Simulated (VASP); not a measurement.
These are PBE GGA, VASP's PBE PAW potentials (set 64) (plane waves; VASP) values and carry that method's errors.

Input for VASP

File KPOINTS:
```
Automatic mesh
0
Gamma
  14 14 14
```

POSCAR:
```
Li
1.0
 -1.5119485543   1.5119485543   1.5119485543
  1.5119485543  -1.5119485543   1.5119485543
  1.5119485543   1.5119485543  -1.5119485543
Li
1
Cartesian
  1.5119485543   1.5119485543   1.5119485543
```

**INCAR**
```
SYSTEM = Li
PREC = Accurate; ENCUT = 600; LREAL = .FALSE.
LASPH = .TRUE.
EDIFF = 1E-7; NELM = 100; ALGO = Normal
ISMEAR = 1; SIGMA = 0.1
GGA = PE
IBRION = 2; NSW = 40; ISIF = 3
EDIFFG = -0.01; PSTRESS = 100
LWAVE = .FALSE.; LCHARG = .FALSE.
```

POTCAR, in this order: Li_sv (PBE.64 set). Program: vasp_std.

The resulting files:

**OSZICAR**
```
       N       E                     dE             d eps       ncg     rms          rms(c)
DAV:   1     0.101541439310E+01    0.10154E+01   -0.79062E+02  1040   0.475E+02
DAV:   2    -0.162468867285E+01   -0.26401E+01   -0.25657E+01  1470   0.617E+01
DAV:   3    -0.174169635273E+01   -0.11701E+00   -0.11562E+00  1270   0.930E+00
DAV:   4    -0.174343861726E+01   -0.17423E-02   -0.17413E-02  1330   0.107E+00
DAV:   5    -0.174345885858E+01   -0.20241E-04   -0.20241E-04  1325   0.878E-02    0.424E-01
DAV:   6    -0.174503342549E+01   -0.15746E-02   -0.85050E-04  1485   0.171E-01    0.281E-01
DAV:   7    -0.174656260100E+01   -0.15292E-02   -0.21717E-03  1230   0.323E-01    0.284E-02
DAV:   8    -0.174653832542E+01    0.24276E-04   -0.40228E-05  1205   0.770E-02    0.617E-03
DAV:   9    -0.174653497819E+01    0.33472E-05   -0.40527E-06  1550   0.216E-02    0.175E-03
DAV:  10    -0.174653394571E+01    0.10325E-05   -0.81564E-08   835   0.345E-03    0.545E-04
DAV:  11    -0.174653370543E+01    0.24028E-06   -0.25320E-08   565   0.186E-03    0.189E-04
DAV:  12    -0.174653376553E+01   -0.60099E-07   -0.41036E-09   540   0.880E-04
   1 F= -.88363380E+00 E0= -.88330801E+00  d E =-.883634E+00
```

File OUTCAR:
```
------------------------ aborting loop because EDIFF is reached ----------------------------------------
  FORCE on cell =-STRESS in cart. coord.  units (eV):
  Direction    XX          YY          ZZ          XY          YZ          ZX
  --------------------------------------------------------------------------------------
  Total        0.8590674      0.8590674      0.8590674     -0.0000000     -0.0000000      0.0000000
  in kB       99.5558549     99.5558549     99.5558549     -0.0000000     -0.0000000      0.0000000
  external PRESSURE =      -0.4441451 kB  Pullay stress =     100.0000000 kB
  volume of cell :       13.83
      direct lattice vectors                 reciprocal lattice vectors
    -1.511948554  1.511948554  1.511948554     0.000000000  0.330699083  0.330699083
     1.511948554 -1.511948554  1.511948554     0.330699083  0.000000000  0.330699083
     1.511948554  1.511948554 -1.511948554     0.330699083  0.330699083  0.000000000
 POSITION                                       TOTAL-FORCE (eV/Angst)
 -----------------------------------------------------------------------------------
      0.00000      0.00000      0.00000         0.000000      0.000000      0.000000
 -----------------------------------------------------------------------------------
    total drift:                               -0.000000     -0.000000      0.000000
  FREE ENERGIE OF THE ION-ELECTRON SYSTEM (eV)
  ---------------------------------------------------
  free  energy   TOTEN  =        -1.7465337655 eV

  energy  without entropy=       -1.7455563922  energy(sigma->0) =       -1.74620797
  enthalpy is  TOTEN    =        -0.8836338010 eV   P V=        0.8628999646

 reached required accuracy - stopping structural energy minimisation
```
(Selected blocks of OUTCAR.)

OUTCAR:
```
 val. band max:        1.9111449963   @ k =  -0.2857   0.4286   0.1429

 cond. band min:       1.9443674917   @ k =   0.3571   0.1429   0.0000


 Fermi energy:         1.9130041128

 k-point     1 :       0.0000    0.0000    0.0000
  band No.  band energies     occupation
      1     -44.0679      2.00000
      2      -2.0967      2.00000
      3      21.0429      0.00000
      4      21.0429      0.00000
      5      21.0429      0.00000

 k-point     2 :       0.0714    0.0000    0.0000
  band No.  band energies     occupation
      1     -44.0638      2.00000
      2      -1.9902      2.00000
      3      20.1418      0.00000
      4      20.3734      0.00000
      5      20.7934      0.00000

 k-point     3 :       0.1429    0.0000    0.0000
  band No.  band energies     occupation
      1     -44.0527      2.00000
      2      -1.6709      2.00000
      3      17.6467      0.00000
      4      19.0828      0.00000
      5      20.1121      0.00000

 k-point     4 :       0.2143    0.0000    0.0000
  band No.  band energies     occupation
      1     -44.0365      2.00000
      2      -1.1349      2.00000
      3      14.6750      0.00000
      4      17.8176      0.00000
      5      19.2284      0.00000

 k-point     5 :       0.2857    0.0000    0.0000
  band No.  band energies     occupation
      1     -44.0185      2.00000
      2      -0.3865      2.00000
      3      11.8540      0.00000
      4      16.7711      0.00000
      5      18.3863      0.00000

 k-point     6 :       0.3571    0.0000    0.0000
  band No.  band energies     occupation
      1     -44.0024      2.00000
      2       0.5422      2.00000
      3       9.3895      0.00000
      4      16.0032      0.00000
      5      17.7261      0.00000

 k-point     7 :       0.4286    0.0000    0.0000
  band No.  band energies     occupation
      1     -43.9912      2.00000
      2       1.5120      2.00000
      3       7.4820      0.00000
...
```

The compound is Li in the bcc structure. It was relaxed first under an external pressure of 10 GPa.
